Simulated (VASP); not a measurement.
An input for the unnamed code (written as the equivalent of a VASP run, and not itself run):

Unnamed-code input:
```yaml
crystal:
  lattice:
    - [-2.0793998, 2.1001938, 2.1001938]
    - [2.0793998, -2.0586058, 2.0586058]
    - [2.0793998, 2.0586058, -2.0586058]
  atoms:
    - { symbol: Na, position: [0.0000000, 0.0000000, 0.0000000] }
kpoints:
  mp_grid: { grid: [12, 12, 12] }
hamiltonian:
  xc: pbe
  pseudopotentials: { kind: paw }
scf:
  occupations: { method: methfessel_paxton, width: 0.1 }
  max_iter: 100
output: { forces: true, stress: true, eigenvalues: true }
```

Question: Write the VASP files for the same calculation (PBE).

Answer: Several could match; the one computed here: 
**KPOINTS**
```
Automatic mesh
0
Gamma
12 12 12
0 0 0
```

**POSCAR**
```
Na
1
   -2.0793998238     2.1001938220     2.1001938220
    2.0793998238    -2.0586058256     2.0586058256
    2.0793998238     2.0586058256    -2.0586058256
Na
1
Direct
  0.0000000000   0.0000000000   0.0000000000
```

INCAR:
```
# general
SYSTEM=Na
PREC  =Accurate
ENCUT =480
LREAL =.False.
LASPH =.True.

# electronic loop
EDIFF =1E-7
NELM  =100
ALGO  =Normal

# smearing
ISMEAR=1
SIGMA =0.1

# functional
GGA   =PE

# ions
ISIF  =2

# output
LWAVE =.False.
LCHARG=.False.
```

POTCAR, in this order: Na_pv (PBE.64 set). Program: vasp_std.

Limits of the translation: each code has its own PAW files, so the cut-off isn't converted (ENCUT is set for VASP's; basis.ecutwfc is left out, and the unnamed code then takes the one that its files recommend); the unnamed code stops its SCF on the density residual and VASP on the energy change (EDIFF).

The compound is Na in the bcc structure. This cell was strained or had an atom moved on purpose.
